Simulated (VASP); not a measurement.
TiNCl: single point with PBEsol

TiNCl:

```xyz
6
Lattice="3.8107 0.0000 0.0000 0.0000 3.3829 0.0000 0.0000 0.0000 8.0975" Properties=species:S:1:pos:R:3 pbc="T T T"
N     2.8580    2.5372    7.6489
N     0.9527    0.8457    0.4486
Cl    0.9527    0.8457    5.4095
Cl    2.8580    2.5372    2.6880
Ti    0.9527    2.5372    7.1313
Ti    2.8580    0.8457    0.9662
```

The cell was built by a generator and needn't be a form met in nature.

```json
{
  "Program": "VASP 6.6.1",
  "Task": "single point",
  "Functional": "PBEsol",
  "Potentials or basis": "VASP PAW PBE potentials, release 64 (N, Cl, Ti_sv)",
  "Cutoff": "520 eV",
  "k mesh": "5 × 5 × 3, shifted",
  "Occupations": "fermi-dirac, width 0.1 eV",
  "Spin": "no spin polarisation"
}
```

The pressure is -7.9 GPa. The largest force is 2.869 eV/Å. The band gap on the k mesh is 1.40 eV, indirect (least direct gap 1.57 eV).

Forces in eV/Å, atoms in the order of the input:
```
N    0.000  0.000  0.973
N    0.000  0.000 -0.973
Cl   0.000  0.000 -0.120
Cl   0.000  0.000  0.120
Ti   0.000  0.000  2.869
Ti   0.000  0.000 -2.869
```

Stress tensor (GPa, compression positive):
```
-6.13  0.00  0.00
 0.00 -9.10  0.00
 0.00  0.00 -8.41
```

Levels at points of the mesh, in eV from the valence-band top:
| k point | band 20 | band 21 | band 22 | band 23 | band 24 | band 25 | band 26 | band 27 | band 28 | band 29 |
| --- | --- | --- | --- | --- | --- | --- | --- | --- | --- | --- |
| (0.50, 0.50, 0.50) | -2.83 | -1.89 | -1.89 | -1.71 | -1.71 | 2.10 | 2.10 | 2.29 | 2.29 | 3.18 |

It took 68 s on 1 thread of Intel(R) Xeon(R) Platinum 8259CL CPU @ 2.50GHz (Skylake/Cascade Lake) (shared host), peak memory 0.22 GiB.

Caveat: the PAW data sets were made with another functional, which shifts forces and pressure a little. A k mesh can miss the band edges.
